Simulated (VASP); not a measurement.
Method: PBEsol GGA, VASP's PBE PAW potentials (set 64) (plane waves; VASP 6.6.1).

Input for VASP

File POSCAR:
```
GaN
1
    1.5248424841    -2.6411046197     0.0000000000
    1.5248424841     2.6411046197     0.0000000000
    0.0000000000     0.0000000000     4.9640091120
Ga N
2 2
Direct
  0.6666670000   0.3333330000   0.5000334008
  0.3333330000   0.6666670000   0.0000334008
  0.6666670000   0.3333330000   0.8769665992
  0.3333330000   0.6666670000   0.3769665992
```

KPOINTS:
```
Automatic mesh
0
Gamma
9 9 5
0 0 0
```

### INCAR
```
ALGO = Normal
EDIFF = 1E-6
EDIFFG = -0.005
ENCUT = 620
GGA = PS
IBRION = 2
ISIF = 4
ISMEAR = 0
LASPH = .TRUE.
LCHARG = .FALSE.
LMAXMIX = 4
LREAL = .FALSE.
LWAVE = .FALSE.
NELM = 100
NSW = 40
PREC = Accurate
SIGMA = 0.05
SYSTEM = GaN
```

POTCAR, in this order: Ga_d N (PBE.64 set). Program: vasp_std.

The resulting files:

**OSZICAR**
```
       N       E                     dE             d eps       ncg     rms          rms(c)
DAV:   1     0.294285959618E+03    0.29429E+03   -0.20472E+04  1720   0.350E+03
DAV:   2     0.708775108279E+01   -0.28720E+03   -0.27729E+03  1746   0.579E+02
DAV:   3    -0.284876680170E+02   -0.35575E+02   -0.35333E+02  1776   0.167E+02
DAV:   4    -0.299396406451E+02   -0.14520E+01   -0.14483E+01  2216   0.356E+01
DAV:   5    -0.299589156318E+02   -0.19275E-01   -0.19268E-01  1786   0.400E+00    0.110E+01
DAV:   6    -0.257501747837E+02    0.42087E+01   -0.13325E+01  2928   0.658E+01    0.314E+00
DAV:   7    -0.258396889516E+02   -0.89514E-01   -0.22801E+00  1734   0.134E+01    0.281E+00
DAV:   8    -0.258159109339E+02    0.23778E-01   -0.37762E-01  2426   0.119E+01    0.934E-01
DAV:   9    -0.257862257740E+02    0.29685E-01   -0.13813E-01  2868   0.749E+00    0.256E-01
DAV:  10    -0.257871812119E+02   -0.95544E-03   -0.84825E-03  1772   0.101E+00    0.724E-02
DAV:  11    -0.257871525686E+02    0.28643E-04   -0.64394E-04  2470   0.634E-01    0.102E-02
DAV:  12    -0.257871600529E+02   -0.74842E-05   -0.81646E-05  2182   0.141E-01    0.706E-03
DAV:  13    -0.257871607086E+02   -0.65575E-06   -0.94542E-06  2030   0.268E-02
   1 F= -.25787161E+02 E0= -.25787161E+02  d E =-.257872E+02
       N       E                     dE             d eps       ncg     rms          rms(c)
DAV:   1    -0.257871209486E+02    0.39104E-04   -0.58538E-02  1614   0.189E+00    0.412E-02
DAV:   2    -0.257872876308E+02   -0.16668E-03   -0.18725E-03  1788   0.427E-01    0.249E-02
DAV:   3    -0.257872832278E+02    0.44031E-05   -0.67579E-05  2246   0.794E-02    0.139E-02
DAV:   4    -0.257872794302E+02    0.37976E-05   -0.94922E-06  1972   0.280E-02    0.240E-03
DAV:   5    -0.257872795159E+02   -0.85736E-07   -0.15604E-06  1438   0.112E-02
   2 F= -.25787280E+02 E0= -.25787280E+02  d E =-.118807E-03
       N       E                     dE             d eps       ncg     rms          rms(c)
DAV:   1    -0.257872812139E+02   -0.17837E-05   -0.26510E-03  1620   0.403E-01    0.848E-03
DAV:   2    -0.257872885200E+02   -0.73061E-05   -0.82615E-05  1744   0.901E-02    0.540E-03
DAV:   3    -0.257872882577E+02    0.26238E-06   -0.27680E-06  1658   0.167E-02
   3 F= -.25787288E+02 E0= -.25787288E+02  d E =-.127549E-03
       N       E                     dE             d eps       ncg     rms          rms(c)
DAV:   1    -0.257880792268E+02   -0.79071E-03   -0.26578E-02  1844   0.140E+00    0.160E-01
DAV:   2    -0.257876339501E+02    0.44528E-03   -0.12266E-03  2060   0.560E-01    0.955E-02
DAV:   3    -0.257873726579E+02    0.26129E-03   -0.43158E-04  2064   0.333E-01    0.914E-03
DAV:   4    -0.257873837973E+02   -0.11139E-04   -0.13103E-04  1620   0.127E-01    0.587E-03
DAV:   5    -0.257873833803E+02    0.41699E-06   -0.49841E-06  1904   0.237E-02
   4 F= -.25787383E+02 E0= -.25787383E+02  d E =-.951226E-04
```

**OUTCAR**
```
------------------------ aborting loop because EDIFF is reached ----------------------------------------
  FORCE on cell =-STRESS in cart. coord.  units (eV):
  Direction    XX          YY          ZZ          XY          YZ          ZX
  --------------------------------------------------------------------------------------
  Total        7.8985307      7.8985303      7.8858288      0.0000000      0.0000000      0.0000000
  in kB      316.5073039    316.5072912    315.9983180      0.0000000      0.0000000      0.0000000
  external PRESSURE =     316.3376377 kB  Pullay stress =       0.0000000 kB
  volume of cell :       39.98
      direct lattice vectors                 reciprocal lattice vectors
     1.523672542 -2.639078204  0.000000000     0.328154499 -0.189460092 -0.000000000
     1.523672542  2.639078204  0.000000000     0.328154499  0.189460092  0.000000000
     0.000000000 -0.000000000  4.971635234     0.000000000  0.000000000  0.201141064
  FREE ENERGIE OF THE ION-ELECTRON SYSTEM (eV)
  ---------------------------------------------------
  free  energy   TOTEN  =       -25.7873833803 eV

  energy  without entropy=      -25.7873833803  energy(sigma->0) =      -25.78738338

 reached required accuracy - stopping structural energy minimisation
```
(Selected blocks of OUTCAR.)

File CONTCAR:
```
GaN
   1.00000000000000
     1.5236725422094262   -2.6390782041161751    0.0000000000000000
     1.5236725422094262    2.6390782041161751    0.0000000000000000
     0.0000000000000000   -0.0000000000000000    4.9716352335477243
  Ga              N
     2     2
Direct
     0.6666669999999968    0.3333330000000032    0.5005125040039562
     0.3333330000000032    0.6666669999999968    0.0005125040039562
     0.6666669999999968    0.3333330000000032    0.8764874959960463
     0.3333330000000032    0.6666669999999968    0.3764874959960462
```

The compound is GaN in the wurtzite structure. This cell is one point of a volume scan, at 0.88 of the reference volume. Symmetry was kept, so distortions that lower it aren't found.
